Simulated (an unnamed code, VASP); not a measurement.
# Cross-check of ZrSe2 between VASP and the unnamed code, part 3 of 3

Aim: how closely do two programs agree when they are given the same cell, functional and k mesh? The cell is taken from a series of runs on this material, whose earlier steps may have relaxed, scaled, displaced or heated it; both programs get it as it stands.

VASP 6.6.1 and the unnamed code.

So far: unnamed code: zone-centre phonons, LDA, pair 1; Side by side; VASP: zone-centre phonons, LDA, pair 2; the unnamed code: zone-centre phonons, LDA, pair 2; Comparison; the unnamed code: zone-centre phonons, LDA, pair 3.

## 9. VASP: zone-centre phonons, LDA, pair 3

Level of this step: LDA; plane waves and PAW (Zr_sv, Se) (VASP).

The same cell, functional (in two slightly different forms) and mesh now go to VASP, with its own data sets.

Input file INCAR:

```
SYSTEM = ZrSe2
PREC = Accurate
ENCUT = 500
EDIFF = 1E-08
NELM = 120
ISMEAR = 0
SIGMA = 0.01
LREAL = .FALSE.
ALGO = Normal
GGA = PW92
NBANDS = 18
LASPH = .TRUE.
LORBIT = 11
LWAVE = .FALSE.
LCHARG = .FALSE.
ISIF = 2
IBRION = 8
GGA_COMPAT = .FALSE.
EFERMI = MIDGAP
NELMDL = -8
KPAR = 2
```

Input file POSCAR:

```
ZrSe2
1.0
    3.6853408695      0.0000000000      0.0000000000
   -1.8426704348      3.1290184457      0.0000000000
    0.0000000000      0.0000000000     30.4600000000
Zr Se
1 2
Direct
    0.3318319970      0.6636639940      0.3282994091
    0.6674173348      0.3348346696      0.3828761015
    0.6674173348      0.3348346696      0.2737227167
```

Input file KPOINTS:

```
Automatic mesh
0
Gamma
9 9 1
0 0 0
```

PAW data sets: Zr_sv and Se (LDA family, release 64).

Launch:

```sh
$ mpirun -np 2 vasp_std
```

Numbers of over 12 decimals in the logs are rounded to 6 here.

The log of the run:

```text
[... set-up lines as in an earlier step ...]
 entering main loop
       N       E                     dE             d eps       ncg     rms          rms(c)
DAV:   1     0.159095417169E+03    0.15910E+03   -0.97757E+03  1188   0.933E+02
DAV:   2    -0.294611820598E+01   -0.16204E+03   -0.15885E+03  1270   0.211E+02
DAV:   3    -0.219291053937E+02   -0.18983E+02   -0.18929E+02  1668   0.657E+01
DAV:   4    -0.226083178602E+02   -0.67921E+00   -0.67829E+00  1280   0.105E+01
[...]
DAV:  27    -0.210339881272E+02   -0.62494E-07    0.73082E-10   744   0.118E-04    0.479E-05
DAV:  28    -0.210339881525E+02   -0.25295E-07    0.10152E-09   674   0.406E-05    0.152E-05
DAV:  29    -0.210339881589E+02   -0.63637E-08    0.10924E-09   586   0.213E-05
   1 F= -.21033988E+02 E0= -.21033988E+02  d E =0.000000E+00
 Linear response reoptimize wavefunctions to high precision
DAV:   1    -0.210339881608E+02   -0.18854E-08    0.11108E-09   750   0.124E-05
DAV:   2    -0.210339881607E+02    0.45475E-10    0.11133E-09   552   0.418E-06
[...]
RMM:  14    -0.789778779707E-01    0.10506E-07   -0.12527E-07  2304   0.480E-05    0.339E-06
RMM:  15    -0.789778933897E-01   -0.15419E-07    0.17457E-07  2204   0.273E-05    0.314E-06
RMM:  16    -0.789778912135E-01    0.21762E-08   -0.13873E-08  2174   0.174E-05    0.130E-06
 first order change of Fermi-energy  -0.23431E+00
 force on displaced ion       2 direction 2 :   0.000  -2.312  -0.136
 Linear response progress:
  Degree of freedom:   6/  6
       N       E                     dE             d eps       ncg     rms          rms(c)
RMM:   1    -0.127464039880E+00   -0.12746E+00   -0.10712E-02  2286   0.131E+00
RMM:   2    -0.120153433785E+00    0.73106E-02   -0.76577E-03  1732   0.388E-01    0.178E-01
RMM:   3    -0.120023181900E+00    0.13025E-03   -0.94424E-04  1720   0.145E-01    0.121E-01
RMM:   4    -0.120054740377E+00   -0.31558E-04   -0.34300E-04  1912   0.736E-02    0.512E-02
[...]
RMM:  17    -0.120075775978E+00   -0.38862E-07   -0.64078E-08  2022   0.517E-05    0.588E-06
RMM:  18    -0.120075787077E+00   -0.11099E-07   -0.85906E-08  2217   0.220E-05    0.325E-06
RMM:  19    -0.120075796862E+00   -0.97854E-08    0.47408E-09  1966   0.194E-05    0.277E-06
 first order change of Fermi-energy  -0.18538E+00
 force on displaced ion       2 direction 3 :   0.000  -0.085 -10.190
 Linear response finished
```

From OUTCAR (step 9):

```text
  Total       -0.9866793     -0.3582584      0.0951036      0.0000000      0.0000000      0.0000000
  in kB       -4.5006051     -1.6341474      0.4338023      0.0000000      0.0000000      0.0000000
  external PRESSURE =      -1.9003167 kB  Pullay stress =       0.0000000 kB

 POSITION                                       TOTAL-FORCE (eV/Angst)
 -----------------------------------------------------------------------------------
     -0.00000      2.07662     10.00000         0.000000     -0.000848      0.000000
      1.84267      1.04770     11.66241        -0.000000      0.000424      0.031408
      1.84267      1.04770      8.33759        -0.000000      0.000424     -0.031408
 -----------------------------------------------------------------------------------
    total drift:                               -0.000000     -0.000227      0.000011

[... 1 part as in an earlier step ...]

[... 1 further part left out ...]
```

## 10. Differences

What differs besides the data sets and the points named for the pairs above, as far as they apply: the data sets hold 44 valence electrons in the unnamed code (on its PAW soft_1 files) and 24 in VASP. Total energies have different zeros and are not compared.

The two programs side by side:

```
             quantity  unnamed  VASP  difference
optical mode 1 (cm⁻¹)    52.4   52.5     -0.05 %
optical mode 2 (cm⁻¹)    61.3   61.2     +0.16 %
optical mode 3 (cm⁻¹)   188.6  189.6     -0.52 %
optical mode 4 (cm⁻¹)   195.1  196.1     -0.50 %
optical mode 5 (cm⁻¹)   216.0  216.4     -0.20 %
optical mode 6 (cm⁻¹)   253.1  252.8     +0.11 %
```

Modes are paired by rising frequency, not by their patterns, so a pair may set unlike modes beside each other; they are those without the splitting of longitudinal modes. Where the cell holds vacuum, a pressure given here is an average over it and none of the material.

## 11. Outcome

| Item | Value |
| --- | --- |
| r.m.s. difference of the optical zone-centre modes, each program's sorted by frequency (zone-centre phonons, LDA, pair 1) | 0.69 cm⁻¹ |
| difference in optical mode 3 (zone-centre phonons, LDA, pair 1) | -0.6 % |
| r.m.s. difference of the optical zone-centre modes, each program's sorted by frequency (zone-centre phonons, LDA, pair 2) | 0.62 cm⁻¹ |
| difference in optical mode 3 to 4 (zone-centre phonons, LDA, pair 2) | -0.5 % |
| r.m.s. difference of the optical zone-centre modes, each program's sorted by frequency (zone-centre phonons, LDA, pair 3) | 0.61 cm⁻¹ |
| difference in optical mode 3 (zone-centre phonons, LDA, pair 3) | -0.5 % |

**Reading.** The r.m.s. difference of the optical zone-centre modes, each program's sorted by frequency is 0.69 cm⁻¹ (zone-centre phonons, LDA, pair 1). The data sets hold unlike numbers of valence electrons (44 in the unnamed code and 24 in VASP), so part of the differences may come from the potentials. Among the rows given in per cent, the largest difference of the zone-centre phonons, LDA, pair 1 pair is in optical mode 3, -0.6 %. Among the rows given in per cent, the largest difference of the zone-centre phonons, LDA, pair 2 pair is in optical mode 3 to 4, -0.5 %. Among the rows given in per cent, the largest difference of the zone-centre phonons, LDA, pair 3 pair is in optical mode 3, -0.5 %. Such differences can come from data sets, numerical settings and the points named under the comparisons, not from the functional's error against experiment.

[Lines on the potential files, build, host, timing and source positions are cut from VASP's logs without a mark.]

[Logs are printed without paths, hosts, clocks, repeated set-up lines and the standing remarks that a program may print on its own settings, such as how far it seeks lower states.]

[Hosts, paths, dates, database ids (printed as entryN), source tags and the programs' standing remarks are cut or masked in the printed files.]

[VASP runs that did not converge can be left out without a line of their own.]
